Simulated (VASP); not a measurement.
A 62-atom supercell of CdTe (zinc blende) holds Cd vacancy with a neighbouring Te vacancy in charge state +0. It is relaxed twice, with the total moment held at 0 and at 2 μB. Computed with PBE GGA, VASP's PBE PAW potentials (set 64) (plane waves; VASP). Run with PREC = Normal, LREAL = Auto, ISYM = 0, EDIFF = 1E-5, 400 eV cut-off, 1×1×1 Γ-centred mesh, Gaussian smearing of 0.050 eV, potentials Cd Te.

The supercell is sampled at Γ alone, which is coarse: total energies, pressure and levels can be off, energies of defects by several tenths of an eV.

Question: Which spin state lies lower, and by how much?

Answer: The state with 0 μB lies lower, by 0.58 eV.

The cell is a supercell with a defect, built from CdTe (zinc blende).
